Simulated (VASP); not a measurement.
OSZICAR of a VASP run on Na32BrCl31:

OSZICAR:
```
       N       E                     dE             d eps       ncg     rms          rms(c)
DAV:   1     0.604588581700E+04    0.60459E+04   -0.20228E+05  1204   0.154E+03
DAV:   2     0.853791973789E+03   -0.51921E+04   -0.50459E+04  1244   0.440E+02
DAV:   3    -0.119677162150E+03   -0.97347E+03   -0.94791E+03  1246   0.202E+02
DAV:   4    -0.215353272818E+03   -0.95676E+02   -0.95062E+02  1336   0.553E+01
DAV:   5    -0.218587411792E+03   -0.32341E+01   -0.32243E+01  1360   0.112E+01    0.143E+01
RMM:   6    -0.212033002088E+03    0.65544E+01   -0.11957E+01  1181   0.467E+00    0.933E+00
RMM:   7    -0.211616260170E+03    0.41674E+00   -0.76847E+00  1226   0.342E+00    0.757E+00
RMM:   8    -0.211859103209E+03   -0.24284E+00   -0.18080E+00  1420   0.219E+00    0.529E+00
RMM:   9    -0.212126188745E+03   -0.26709E+00   -0.18648E+00  1200   0.191E+00    0.375E+00
RMM:  10    -0.211919871166E+03    0.20632E+00   -0.30041E-01  1198   0.940E-01    0.174E+00
RMM:  11    -0.211905023971E+03    0.14847E-01   -0.13593E-01  1130   0.529E-01    0.758E-01
RMM:  12    -0.211907102160E+03   -0.20782E-02   -0.52713E-02  1395   0.367E-01    0.184E-01
RMM:  13    -0.211908235942E+03   -0.11338E-02   -0.91907E-03  1561   0.143E-01    0.112E-01
RMM:  14    -0.211908261879E+03   -0.25937E-04   -0.62700E-04  1104   0.439E-02    0.100E-01
RMM:  15    -0.211908193160E+03    0.68718E-04   -0.15250E-04  1099   0.232E-02    0.665E-02
RMM:  16    -0.211908144776E+03    0.48384E-04   -0.15828E-04   939   0.171E-02    0.197E-02
RMM:  17    -0.211908144244E+03    0.53128E-06   -0.38170E-05  1039   0.105E-02
   1 F= -.21190814E+03 E0= -.21190814E+03  d E =-.211908E+03  mag=     1.0000
       N       E                     dE             d eps       ncg     rms          rms(c)
DAV:   1    -0.211914387535E+03   -0.62428E-02   -0.17953E+00  1360   0.216E+00    0.161E-01
RMM:   2    -0.211916693023E+03   -0.23055E-02   -0.23674E-02  1283   0.354E-01    0.305E-02
RMM:   3    -0.211917239924E+03   -0.54690E-03   -0.55055E-03  1429   0.185E-01    0.534E-02
RMM:   4    -0.211917434185E+03   -0.19426E-03   -0.20215E-03  1258   0.924E-02    0.423E-02
RMM:   5    -0.211917428441E+03    0.57437E-05   -0.35236E-05   736   0.148E-02
   2 F= -.21191743E+03 E0= -.21191743E+03  d E =-.928420E-02  mag=     1.0000
       N       E                     dE             d eps       ncg     rms          rms(c)
DAV:   1    -0.211921001263E+03   -0.35671E-02   -0.52202E+00  1361   0.373E+00    0.276E-01
RMM:   2    -0.211927486109E+03   -0.64848E-02   -0.67368E-02  1243   0.598E-01    0.672E-02
RMM:   3    -0.211929147936E+03   -0.16618E-02   -0.17353E-02  1446   0.327E-01    0.960E-02
RMM:   4    -0.211929695299E+03   -0.54736E-03   -0.57269E-03  1315   0.160E-01    0.759E-02
RMM:   5    -0.211929683427E+03    0.11871E-04   -0.16431E-04   981   0.278E-02    0.527E-02
RMM:   6    -0.211929665814E+03    0.17613E-04   -0.20529E-04  1094   0.280E-02    0.267E-02
RMM:   7    -0.211929666153E+03   -0.33931E-06   -0.48399E-05  1080   0.157E-02
   3 F= -.21192967E+03 E0= -.21192967E+03  d E =-.215219E-01  mag=     1.0000
       N       E                     dE             d eps       ncg     rms          rms(c)
DAV:   1    -0.211901978763E+03    0.27687E-01   -0.20970E+01  1304   0.754E+00    0.583E-01
RMM:   2    -0.211931261533E+03   -0.29283E-01   -0.30949E-01  1272   0.118E+00    0.164E-01
RMM:   3    -0.211939438002E+03   -0.81765E-02   -0.89469E-02  1440   0.709E-01    0.185E-01
RMM:   4    -0.211941354490E+03   -0.19165E-02   -0.20180E-02  1337   0.300E-01    0.151E-01
RMM:   5    -0.211941354904E+03   -0.41413E-06   -0.12517E-03  1267   0.744E-02    0.114E-01
RMM:   6    -0.211941240621E+03    0.11428E-03   -0.89296E-04  1110   0.582E-02    0.384E-02
RMM:   7    -0.211941257048E+03   -0.16427E-04   -0.24560E-04  1342   0.331E-02    0.466E-02
RMM:   8    -0.211941236764E+03    0.20284E-04   -0.19951E-05   667   0.120E-02    0.339E-02
RMM:   9    -0.211941224219E+03    0.12545E-04   -0.21078E-04  1220   0.202E-02    0.123E-02
RMM:  10    -0.211941218232E+03    0.59866E-05   -0.15532E-05   678   0.868E-03
   4 F= -.21194122E+03 E0= -.21194122E+03  d E =-.330740E-01  mag=     1.0000
       N       E                     dE             d eps       ncg     rms          rms(c)
DAV:   1    -0.211940330844E+03    0.89337E-03   -0.71768E-01  1336   0.116E+00    0.108E-01
RMM:   2    -0.211941226249E+03   -0.89540E-03   -0.92382E-03  1288   0.199E-01    0.198E-02
RMM:   3    -0.211941450286E+03   -0.22404E-03   -0.22387E-03  1378   0.100E-01    0.316E-02
RMM:   4    -0.211941517935E+03   -0.67649E-04   -0.71778E-04  1021   0.480E-02    0.246E-02
RMM:   5    -0.211941515763E+03    0.21724E-05   -0.15963E-05   665   0.967E-03
   5 F= -.21194152E+03 E0= -.21194152E+03  d E =-.333715E-01  mag=     1.0000
       N       E                     dE             d eps       ncg     rms          rms(c)
DAV:   1    -0.211941442204E+03    0.75731E-04   -0.32609E-02  1278   0.257E-01    0.252E-02
RMM:   2    -0.211941484779E+03   -0.42575E-04   -0.42719E-04  1251   0.443E-02    0.436E-03
RMM:   3    -0.211941494415E+03   -0.96357E-05   -0.99073E-05   907   0.229E-02    0.877E-03
RMM:   4    -0.211941497190E+03   -0.27749E-05   -0.31544E-05   661   0.121E-02
   6 F= -.21194150E+03 E0= -.21194150E+03  d E =-.333529E-01  mag=     1.0000
       N       E                     dE             d eps       ncg     rms          rms(c)
DAV:   1    -0.211941639440E+03   -0.14503E-03   -0.55500E-01  1176   0.135E+00    0.211E-01
RMM:   2    -0.211942798572E+03   -0.11591E-02   -0.12552E-02  1353   0.279E-01    0.395E-02
RMM:   3    -0.211943031268E+03   -0.23270E-03   -0.24942E-03  1330   0.130E-01    0.723E-02
RMM:   4    -0.211943064679E+03   -0.33412E-04   -0.51500E-04  1412   0.551E-02    0.569E-02
RMM:   5    -0.211943049752E+03    0.14927E-04   -0.19334E-05   674   0.103E-02    0.474E-02
RMM:   6    -0.211943039340E+03    0.10412E-04   -0.21974E-04  1088   0.166E-02    0.159E-02
RMM:   7    -0.211943035815E+03    0.35245E-05   -0.89816E-06   637   0.797E-03
   7 F= -.21194304E+03 E0= -.21194304E+03  d E =-.153863E-02  mag=     1.0000
       N       E                     dE             d eps       ncg     rms          rms(c)
DAV:   1    -0.211935652569E+03    0.73868E-02   -0.35879E+00  1176   0.344E+00    0.530E-01
RMM:   2    -0.211943265445E+03   -0.76129E-02   -0.82105E-02  1357   0.714E-01    0.115E-01
RMM:   3    -0.211944709639E+03   -0.14442E-02   -0.15729E-02  1323   0.331E-01    0.184E-01
RMM:   4    -0.211944921690E+03   -0.21205E-03   -0.34133E-03  1461   0.143E-01    0.143E-01
RMM:   5    -0.211944821434E+03    0.10026E-03   -0.12879E-04  1176   0.267E-02    0.116E-01
RMM:   6    -0.211944767513E+03    0.53920E-04   -0.14018E-03  1331   0.431E-02    0.393E-02
RMM:   7    -0.211944740759E+03    0.26754E-04   -0.55795E-05   887   0.189E-02    0.330E-02
RMM:   8    -0.211944728928E+03    0.11831E-04   -0.17163E-04  1093   0.151E-02    0.188E-02
RMM:   9    -0.211944726855E+03    0.20731E-05   -0.12526E-05   662   0.819E-03
   8 F= -.21194473E+03 E0= -.21194473E+03  d E =-.322966E-02  mag=     1.0000
```

Task: Which electronic solver shows in the log?

Result: It is blocked Davidson (ALGO = Normal, or the opening steps of other solvers) and then RMM-DIIS (ALGO = Fast or VeryFast). The INCAR had ALGO = Fast.

Task: How was spin treated?

Result: Collinear spin (ISPIN = 2): the summary line carries one mag value, 1.00 μB in the cell.

Task: Can the final energy be trusted as converged?

Result: The run converged. It stopped with EDIFF = 1E-5, NELM = 100, NSW = 60 and EDIFFG = -0.03 after 8 ionic steps (PBE GGA, plane waves, VASP's PBE PAW potentials (set 64)). The cell is charged, with a uniform compensating background. The supercell is sampled at Γ alone, which is coarse: total energies, pressure and levels can be off, energies of defects by several tenths of an eV.

The cell is a supercell with a defect, built from NaCl (rock salt): Br_Cl, charge -1. The total moment is imposed (NUPDOWN = 1) at the least that an odd number of electrons allows. The extra electron is spread over the whole cell in a conduction-band state, not bound to the Br.
